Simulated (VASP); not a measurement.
# YSe (Pm-3m) in VASP: notebook, part 2 of 2

VASP 6.6.1. The steps go on from the part before.

## Step 4: Single point, PBEsol (21.83 Å³/atom)

This run uses another cell than the first one, of 21.83 Å³/atom.

INCAR

```
SYSTEM = YSe
PREC = Accurate
ENCUT = 520
EDIFF = 1E-6
ISMEAR = 0
SIGMA = 0.05
LREAL = .False.
LASPH = .True.
NELM = 80
ALGO = Normal
ISIF = 2
LWAVE = .False.
LCHARG = .False.
GGA = PS
NBANDS = 16
```

KPOINTS

```
regular mesh
0
Gamma
  10 10 10
  0 0 0
```

POSCAR

```
YSe
1.0
    3.5213029918      0.0000000000      0.0000000000
    0.0000000000      3.5213029918      0.0000000000
    0.0000000000      0.0000000000      3.5213029918
Y Se
1 1
Direct
    0.0000000000      0.0000000000      0.0000000000
    0.5000000000      0.5000000000      0.5000000000
```

Potentials or basis: VASP PAW PBE potentials, release 64 (Y_sv, Se).

Started as:

```
$ cat potpaw_PBE.64/Y_sv/POTCAR potpaw_PBE.64/Se/POTCAR > POTCAR
$ mpirun -np 1 vasp_std > vasp.out
```

OUTCAR:

```text
SYSTEM = YSe
   PREC = Accurate
   ENCUT = 520
   EDIFF = 1E-6
   ISMEAR = 0
   LREAL = .False.
   LASPH = .True.
   NELM = 80
   ISIF = 2
   GGA = PS

 ion  position               nearest neighbor table
   1  0.000  0.000  0.000-   2 3.05   2 3.05   2 3.05   2 3.05   2 3.05   2 3.05   2 3.05   2 3.05

   2  0.500  0.500  0.500-   1 3.05   1 3.05   1 3.05   1 3.05   1 3.05   1 3.05   1 3.05   1 3.05

  LATTYP: Found a simple cubic cell.
 ALAT       =     3.5213029918

  Lattice vectors:

 A1 = (   3.5213029918,   0.0000000000,   0.0000000000)
 A2 = (   0.0000000000,   3.5213029918,   0.0000000000)
 A3 = (   0.0000000000,   0.0000000000,   3.5213029918)

Analysis of symmetry for initial positions (statically):
=====================================================================
 Subroutine PRICEL returns:
 Original cell was already a primitive cell.

 Routine SETGRP: Setting up the symmetry group for a
 simple cubic supercell.

 Subroutine GETGRP returns: Found 48 space group operations
 (whereof 48 operations were pure point group operations)
 out of a pool of 48 trial point group operations.

The static configuration has the point symmetry O_h .

Analysis of symmetry for dynamics (positions and initial velocities):
[... 161 lines left out ...]

 val. band max:        5.9506795392   @ k =   0.5000   0.4000   0.2000
 cond. band min:       5.9779242558   @ k =   0.3000   0.3000   0.0000
 fundamental gap:      0.0272447166
 Fermi energy:         5.9546742177

 k-point     1 :       0.0000    0.0000    0.0000
  band No.  band energies     occupation
      1     -36.9937      2.00000
      2     -16.8828      2.00000
      3     -16.8828      2.00000
      4     -16.8828      2.00000
      5      -8.7559      2.00000
      6       3.9436      2.00000
[... 433 lines left out ...]
      3     -16.8953      2.00000
      4     -16.8864      2.00000
      5      -7.9919      2.00000
      6       0.5337      2.00000
[... 8 lines left out ...]
     15      12.6837      0.00000
     16      14.6333      0.00000

 [... further k-points ...]

------------------------ aborting loop because EDIFF is reached ----------------------------------------

  FORCE on cell =-STRESS in cart. coord.  units (eV):
  Direction    XX          YY          ZZ          XY          YZ          ZX
  --------------------------------------------------------------------------------------
  -------------------------------------------------------------------------------------
  Total       -0.4317154     -0.4317154     -0.4317154     -0.0000000     -0.0000000     -0.0000000
  in kB      -15.8415604    -15.8415604    -15.8415604     -0.0000000     -0.0000000     -0.0000000
  external PRESSURE =     -15.8415604 kB  Pullay stress =       0.0000000 kB

 VOLUME and BASIS-vectors are now :
 -----------------------------------------------------------------------------
  energy-cutoff  :      520.00
  volume of cell :       43.66
      direct lattice vectors                 reciprocal lattice vectors
     3.521302992  0.000000000  0.000000000     0.283985787  0.000000000  0.000000000
     0.000000000  3.521302992  0.000000000     0.000000000  0.283985787  0.000000000
     0.000000000  0.000000000  3.521302992     0.000000000  0.000000000  0.283985787

 POSITION                                       TOTAL-FORCE (eV/Angst)
 -----------------------------------------------------------------------------------
      0.00000      0.00000      0.00000         0.000000      0.000000      0.000000
      1.76065      1.76065      1.76065         0.000000      0.000000      0.000000
 -----------------------------------------------------------------------------------
    total drift:                               -0.000000      0.000000      0.000000

  FREE ENERGIE OF THE ION-ELECTRON SYSTEM (eV)
  ---------------------------------------------------
  free  energy   TOTEN  =       -13.8954308932 eV

  energy  without entropy=      -13.8923494251  energy(sigma->0) =      -13.89389016
```

OSZICAR:

```text
N       E                     dE             d eps       ncg     rms          rms(c)
DAV:   1     0.570582388371E+02    0.57058E+02   -0.80057E+03  1792   0.981E+02
DAV:   2    -0.114160824829E+02   -0.68474E+02   -0.64271E+02  2512   0.201E+02
DAV:   3    -0.143924650468E+02   -0.29764E+01   -0.29535E+01  2208   0.326E+01
DAV:   4    -0.144657344601E+02   -0.73269E-01   -0.73237E-01  2272   0.514E+00
DAV:   5    -0.144674047301E+02   -0.16703E-02   -0.16702E-02  2160   0.678E-01    0.217E+01
DAV:   6    -0.139539257064E+02    0.51348E+00   -0.53297E-01  2056   0.478E+00    0.158E+01
DAV:   7    -0.139090051395E+02    0.44921E-01   -0.27450E-01  2656   0.348E+00    0.410E+00
DAV:   8    -0.138960565787E+02    0.12949E-01   -0.60610E-02  1912   0.163E+00    0.279E-01
DAV:   9    -0.138956755139E+02    0.38106E-03   -0.47216E-03  1920   0.496E-01    0.147E-01
DAV:  10    -0.138954266753E+02    0.24884E-03   -0.51017E-04  2160   0.183E-01    0.794E-02
DAV:  11    -0.138954330199E+02   -0.63446E-05   -0.70367E-05  2008   0.662E-02    0.712E-02
DAV:  12    -0.138954315237E+02    0.14962E-05   -0.43553E-06  2048   0.158E-02    0.640E-03
DAV:  13    -0.138954308932E+02    0.63060E-06   -0.38535E-07  1304   0.465E-03
   1 F= -.13895431E+02 E0= -.13893890E+02  d E =-.308147E-02
```

stdout:

```text
POSCAR found type information on POSCAR Y Se
 POSCAR found :  2 types and       2 ions
 scaLAPACK will be used
 -----------------------------------------------------------------------------
|                                                                             |
|                                                                             |
|     You enforced a specific xc type in the INCAR file but a different       |
|     I HOPE YOU KNOW WHAT YOU ARE DOING!                                     |
|                                                                             |
 -----------------------------------------------------------------------------

 LDA part: xc-table for (Slater+PW92), standard interpolation
 POSCAR, INCAR and KPOINTS ok, starting setup
 FFT: planning ... GRIDC
 FFT: planning ... GRID_SOFT
 FFT: planning ... GRID
 WAVECAR not read
 entering main loop
```

Run time: 58 s. Hardware: 1 thread of Intel Xeon 8259CL, shared host; peak memory 0.2 GiB.

What came out:

```
Free energy            : -13.8954 eV
Pressure               : -1.6 GPa
Band gap on the k mesh : zero (an odd number of electrons rules out a gap without spin polarisation)
```

Levels at points of the mesh, in eV from the Fermi level:
```
           k point  band 5  band 6  band 7  band 8  band 9  band 10  band 11  band 12  band 13  band 14
(0.00, 0.00, 0.00)  -14.71   -2.01   -2.01   -2.01   -1.32    -1.32     1.43     3.53     3.53     3.53
(0.50, 0.00, 0.00)  -13.61   -6.75   -2.69   -2.69   -0.24     4.00     4.22     4.39     4.74     5.10
(0.50, 0.50, 0.00)  -13.52   -4.83   -4.83   -1.21   -1.20     1.49     1.57     1.57     5.35     6.42
(0.50, 0.50, 0.50)  -12.75   -5.75   -5.75   -5.75    3.41     3.41     3.41     5.50     5.50     5.99
```

Caveat: the PAW data sets were made with another functional, which shifts forces and pressure a little.

## Step 5: The runs side by side

| cell | gap on the mesh (eV) | pressure (GPa) |
| --- | --- | --- |
| a = 3.451 Å, 2 atoms | none | 4.0 |
| a = 3.475 Å, 2 atoms | none | 1.9 |
| a = 3.521 Å, 2 atoms | none | -1.6 |

Alike in all rows: task single point; level PBEsol; potentials or basis VASP PAW PBE potentials, release 64 (Y_sv, Se); no spin polarisation; k mesh 10 × 10 × 10; cutoff (eV) 520; smearing gaussian 0.05 eV.

Caveats: the PAW data sets were made with another functional, which shifts forces and pressure a little; the cell stands under pressure (at least some runs).

Absolute energies hang on the potentials; compare differences alone.

The gap in the log of VASP goes by the Fermi energy; the results here count the filled bands.